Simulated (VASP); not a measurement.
Level of theory: PBE GGA, VASP's PBE PAW potentials (set 64) (plane waves; VASP 6.6.1).

VASP ran on this input.

**INCAR**
```
! general
SYSTEM = Mg2Si
PREC   = Accurate
ENCUT  = 400
LREAL  = .False.
LASPH  = .True.

! electronic loop
EDIFF  = 1E-6   ! SCF stop (eV)
NELM   = 100   ! most electronic steps
ALGO   = Normal

! smearing
ISMEAR = 1
SIGMA  = 0.02   ! width (eV)

! functional
GGA    = PE   ! PBE

! ions
ISIF   = 2   ! forces and stress, cell fixed

! output
LWAVE  = .False.
LCHARG = .False.
```

### POSCAR
```
Mg2Si
1
    0.0000000000     3.1750000000     3.1750000000
    3.1750000000     0.0000000000     3.1750000000
    3.1750000000     3.1750000000     0.0000000000
Mg Si
2 1
Direct
  0.2500000000   0.2500000000   0.2500000000
  0.7500000000   0.7500000000   0.7500000000
  0.0000000000   0.0000000000   0.0000000000
```

KPOINTS:
```
Automatic mesh
0
Gamma
7 7 7
0 0 0
```

POTCAR, in this order: Mg Si (PBE.64 set). Program: vasp_std.

What VASP printed:

File OUTCAR:
```
 ion  position               nearest neighbor table
   1  0.250  0.250  0.250-   3 2.75   3 2.75   3 2.75   3 2.75   2 3.17   2 3.17   2 3.17   2 3.17
                             2 3.17   2 3.17
   2  0.750  0.750  0.750-   3 2.75   3 2.75   3 2.75   3 2.75   1 3.17   1 3.17   1 3.17   1 3.17
                             1 3.17   1 3.17
   3  0.000  0.000  0.000-   2 2.75   2 2.75   2 2.75   1 2.75   1 2.75   1 2.75   2 2.75   1 2.75
  LATTYP: Found a face centered cubic cell.
 ALAT       =     6.3500000000
 Subroutine PRICEL returns:
 Original cell was already a primitive cell.
 Subroutine GETGRP returns: Found 48 space group operations
The static configuration has the point symmetry O_h .
The dynamic configuration has the point symmetry O_h .
 Subroutine INISYM returns: Found 48 space group operations
 Subroutine IBZKPT returns following result:
 Found     20 irreducible k-points:

 Following reciprocal coordinates:
            Coordinates               Weight
  0.000000  0.000000  0.000000      1.000000
  0.142857  0.000000  0.000000      8.000000
  0.285714  0.000000  0.000000      8.000000
  0.428571  0.000000  0.000000      8.000000
  0.142857  0.142857  0.000000      6.000000
  0.285714  0.142857  0.000000     24.000000
...
```

OSZICAR:
```
       N       E                     dE             d eps       ncg     rms          rms(c)
DAV:   1     0.368167170410E+01    0.36817E+01   -0.24522E+03   320   0.583E+02
DAV:   2    -0.922837784482E+01   -0.12910E+02   -0.11892E+02   488   0.598E+01
DAV:   3    -0.946519764469E+01   -0.23682E+00   -0.23683E+00   416   0.956E+00
DAV:   4    -0.946601246539E+01   -0.81482E-03   -0.81482E-03   512   0.677E-01
DAV:   5    -0.946601391346E+01   -0.14481E-05   -0.14483E-05   400   0.222E-02    0.350E+00
DAV:   6    -0.897690972316E+01    0.48910E+00   -0.12300E+00   336   0.461E+00    0.197E+00
DAV:   7    -0.890859279028E+01    0.68317E-01   -0.39618E-01   400   0.282E+00    0.917E-01
DAV:   8    -0.890844910527E+01    0.14369E-03   -0.10765E-02   368   0.764E-01    0.228E-01
DAV:   9    -0.890844778837E+01    0.13169E-05   -0.12299E-04   496   0.826E-02    0.154E-01
DAV:  10    -0.890852849303E+01   -0.80705E-04   -0.16825E-04   344   0.774E-02    0.568E-02
DAV:  11    -0.890852449230E+01    0.40007E-05   -0.55321E-06   392   0.129E-02    0.329E-02
DAV:  12    -0.890852294651E+01    0.15458E-05   -0.12258E-05   336   0.164E-02    0.459E-03
DAV:  13    -0.890852303220E+01   -0.85692E-07   -0.45037E-07   240   0.418E-03
   1 F= -.89085230E+01 E0= -.89085264E+01  d E =0.101421E-04
```

**OUTCAR**
```
------------------------ aborting loop because EDIFF is reached ----------------------------------------
  FORCE on cell =-STRESS in cart. coord.  units (eV):
  Direction    XX          YY          ZZ          XY          YZ          ZX
  --------------------------------------------------------------------------------------
  Total        0.1009551      0.1009551      0.1009551     -0.0000000     -0.0000000      0.0000000
  in kB        2.5268396      2.5268396      2.5268396     -0.0000000     -0.0000000      0.0000000
  external PRESSURE =       2.5268396 kB  Pullay stress =       0.0000000 kB
  volume of cell :       64.01
      direct lattice vectors                 reciprocal lattice vectors
     0.000000000  3.175000000  3.175000000    -0.157480315  0.157480315  0.157480315
     3.175000000  0.000000000  3.175000000     0.157480315 -0.157480315  0.157480315
     3.175000000  3.175000000  0.000000000     0.157480315  0.157480315 -0.157480315
  FREE ENERGIE OF THE ION-ELECTRON SYSTEM (eV)
  ---------------------------------------------------
  free  energy   TOTEN  =        -8.9085230322 eV

  energy  without entropy=       -8.9085331743  energy(sigma->0) =       -8.90852641
```
(Selected blocks of OUTCAR.)

OUTCAR:
```
 val. band max:        3.6017912192   @ k =   0.0000   0.0000   0.0000

 cond. band min:       3.9379119248   @ k =   0.4286   0.4286   0.0000


 Fermi energy:         3.6186287912

 k-point     1 :       0.0000    0.0000    0.0000
  band No.  band energies     occupation
      1      -5.5113      2.00000
      2       3.6018      2.00000
      3       3.6018      2.00000
      4       3.6018      2.00000
      5       5.4805      0.00000
      6       6.1690      0.00000
      7       6.1690      0.00000
      8       6.1690      0.00000

 k-point     2 :       0.1429    0.0000    0.0000
  band No.  band energies     occupation
      1      -5.3288      2.00000
      2       2.2166      2.00000
      3       3.4084      2.00000
      4       3.4084      2.00000
      5       5.6002      0.00000
      6       6.5023      0.00000
      7       6.5023      0.00000
      8       7.1180      0.00000

 k-point     3 :       0.2857    0.0000    0.0000
  band No.  band energies     occupation
      1      -4.8207      2.00000
      2       0.3814      2.00000
      3       3.1016      2.00000
      4       3.1016      2.00000
      5       5.1609      0.00000
      6       6.5459      0.00000
      7       6.5459      0.00000
      8       8.7252      0.00000

 k-point     4 :       0.4286    0.0000    0.0000
  band No.  band energies     occupation
      1      -4.2095      2.00000
      2      -0.9411      2.00000
      3       2.9233      2.00000
      4       2.9233      2.00000
      5       4.8972      0.00000
      6       6.2081      0.00000
      7       6.2081      0.00000
      8       8.6661      0.00000

 k-point     5 :       0.1429    0.1429    0.0000
  band No.  band energies     occupation
      1      -5.2676      2.00000
      2       2.4118      2.00000
      3       2.9871      2.00000
      4       2.9871      2.00000
      5       5.5363      0.00000
      6       6.4587      0.00000
      7       7.1187      0.00000
...
```

The compound is Mg2Si in the antifluorite structure. The cell was not relaxed at this level. The run is one of a series of settings (ISMEAR = 1, SIGMA = 0.02 against the base run), some of them coarse on purpose.
